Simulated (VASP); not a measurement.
All values below come from LDA (Ceperley-Alder, Perdew-Zunger), VASP's LDA PAW potentials (set 64) (plane waves; VASP 6.6.1).

VASP ran on this input.

### INCAR
```
# general
SYSTEM =InAs
PREC   =Accurate
ENCUT  =400
LREAL  =.False.
LASPH  =.True.
ICHARG =11

# electronic loop
EDIFF  =1E-7
NELM   =100
ALGO   =Normal
LMAXMIX=4

# smearing
ISMEAR =0
SIGMA  =0.05

# output
LWAVE  =.False.
LCHARG =.False.
LORBIT =11
```

File KPOINTS:
```
k-points along high-symmetry lines
15
Line-mode
Reciprocal
  0.000000   0.000000   0.000000 ! GAMMA
 -0.500000  -0.500000   0.000000 ! X

 -0.500000  -0.500000   0.000000 ! X
 -0.375000  -0.375000   0.250000 ! U

 -0.375000  -0.000000   0.375000 ! K
  0.000000   0.000000   0.000000 ! GAMMA

  0.000000   0.000000   0.000000 ! GAMMA
 -0.000000  -0.000000   0.500000 ! L

 -0.000000  -0.000000   0.500000 ! L
 -0.500000  -0.250000   0.250000 ! W

 -0.500000  -0.250000   0.250000 ! W
 -0.500000  -0.500000   0.000000 ! X
```

### POSCAR
```
InAs
1
    0.0000000000     3.0159854665     3.0159854665
    3.0159854665     0.0000000000     3.0159854665
    3.0159854665     3.0159854665     0.0000000000
In As
1 1
Direct
  0.0000000000   0.0000000000   0.0000000000
  0.2500000000   0.2500000000   0.2500000000
```

POTCAR, in this order: In_d As (LDA.64 set). Program: vasp_std. Read from the step before: CHGCAR.

Output of the run:

**OSZICAR**
```
       N       E                     dE             d eps       ncg     rms          rms(c)
DAV:   1     0.103722360203E+03    0.10372E+03   -0.74358E+03  2366   0.125E+03
DAV:   2    -0.354567776765E+00   -0.10408E+03   -0.10114E+03  2455   0.294E+02
DAV:   3    -0.753650351082E+01   -0.71819E+01   -0.70731E+01  3050   0.845E+01
DAV:   4    -0.772246436992E+01   -0.18596E+00   -0.18504E+00  2816   0.154E+01
DAV:   5    -0.772937825668E+01   -0.69139E-02   -0.69131E-02  3322   0.241E+00
DAV:   6    -0.772958637747E+01   -0.20812E-03   -0.20812E-03  3063   0.371E-01
DAV:   7    -0.772959183494E+01   -0.54575E-05   -0.54569E-05  3375   0.594E-02
DAV:   8    -0.772959192001E+01   -0.85069E-07   -0.85397E-07  2767   0.753E-03
   1 F= -.77295919E+01 E0= -.77280573E+01  d E =-.306917E-02
```

### OUTCAR
```
 val. band max:        4.4140031370   @ k =   0.0000   0.0000   0.0000

 cond. band min:       4.6999330755   @ k =   0.0000   0.0000   0.0357



 k-point     1 :       0.0000    0.0000    0.0000
  band No.  band energies     occupation
      1      -9.9577      2.00000
      2      -9.9577      2.00000
      3      -9.9577      2.00000
      4      -9.8260      2.00000
      5      -9.8260      2.00000
      6      -7.5490      2.00000
      7       4.0576      2.00000
      8       4.4140      1.45306
      9       4.4140      1.45306
     10       4.4140      1.45306
     11       8.2404      0.00000
     12       8.2404      0.00000
     13       8.2404      0.00000

 k-point     2 :      -0.0357   -0.0357    0.0000
  band No.  band energies     occupation
      1      -9.9609      2.00000
      2      -9.9567      2.00000
      3      -9.9567      2.00000
      4      -9.8264      2.00000
      5      -9.8257      2.00000
      6      -7.5308      2.00000
      7       3.6705      2.00000
      8       4.3597      1.96740
      9       4.3597      1.96740
     10       4.8014      0.00000
     11       8.1627      0.00000
     12       8.3133      0.00000
     13       8.3133      0.00000

 k-point     3 :      -0.0714   -0.0714    0.0000
  band No.  band energies     occupation
      1      -9.9699      2.00000
      2      -9.9537      2.00000
      3      -9.9537      2.00000
      4      -9.8275      2.00000
      5      -9.8248      2.00000
      6      -7.4763      2.00000
      7       3.1525      2.00000
      8       4.2096      2.00000
      9       4.2096      2.00000
     10       5.3175      0.00000
     11       7.9581      0.00000
     12       8.5192      0.00000
     13       8.5192      0.00000

 k-point     4 :      -0.1071   -0.1071    0.0000
  band No.  band energies     occupation
      1      -9.9841      2.00000
      2      -9.9488      2.00000
      3      -9.9488      2.00000
      4      -9.8295      2.00000
...
```

The density is held fixed in this step, so its total energy and stress have no physical meaning. Unless said otherwise, spin-orbit coupling is left out, though it shifts the bands of the heavy elements here.

The compound is InAs in the zinc blende structure. It was relaxed first. LDA leaves it without a gap: bands 9 and 10 touch at Γ (4.4140 eV), and the s-like conduction state has dropped below them, to 4.0576 eV. The band edges printed at the top of the OUTCAR suggest a gap only because band 10 is partly filled at Γ and is counted there as a valence band. InAs is a semiconductor in reality.
